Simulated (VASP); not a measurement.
```xyz
4
Lattice="3.7868 0.0000 0.0000 0.0000 3.7868 0.0000 0.0000 0.0000 3.7868" Properties=species:S:1:pos:R:3 pbc="T T T"
Cu     0.0000     1.8934     1.8934
Cu     1.8934     0.0000     1.8934
Cu     1.8934     1.8934     0.0000
Au     0.0000     0.0000     0.0000
```

Level of theory: AM05 GGA, VASP's PBE PAW potentials (set 64) (plane waves; VASP 6.6.1). Numerical set-up: 520 eV cut-off, 8×8×8 Γ-centred mesh, first-order Methfessel-Paxton smearing of 0.10 eV, potentials Cu Au.

### Question
Give the stress tensor in GPa (positive for a compressed cell).

### Answer

```
-8.20   0.00   0.00
 0.00  -8.20   0.00
 0.00   0.00  -8.20
```
The pressure is its mean diagonal, -8.20 GPa.

The compound is Cu3Au in the L1_2 structure. This cell is one point of a volume scan, at 1.06 of the reference volume.
